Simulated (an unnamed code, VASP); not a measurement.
**KAgF2 in VASP and in the unnamed code**

```xyz
4
Lattice="1.8256 1.0540 5.7318 -1.8256 1.0540 5.7318 0.0000 -2.1080 5.7318" Properties=species:S:1:pos:R:3 pbc="T T T"
K     1.8256    1.0540    5.7318
Ag    0.0000    0.0000    8.5976
F     0.0000    0.0000    4.1926
F     0.0000    0.0000   13.0027
```

Alike in both runs: task single point; functional PBE; k mesh 8 × 8 × 8; non-collinear spin, spin-orbit coupling.

```csv
,VASP,unnamed code
version,VASP 6.6.1,unnamed code
potentials or method,"VASP PAW PBE potentials, release 64 (K_sv, Ag, F)","plane waves, PAW"
plane-wave cutoff (eV),520,420
occupations,"gaussian, width 0.01 eV",fixed
valence electrons in the cell,34,42
```

```tsv
	VASP	unnamed code	unnamed code less VASP
gap on the k mesh at the Fermi level (eV)	1.68	1.70	+0.019
pressure (GPa)	3.1	3.2	+0.07
largest component of the traceless stress (GPa)	0.13	0.15	+0.022
rms of the force components (eV/Å)	0.024	0.034	+0.0100
net moment per atom (μB)	0.00	0.00	0.000
```

Atom by atom the forces differ by 0.010 eV/Å (rms over components). The two sets of potentials don't hold the same shells in valence.
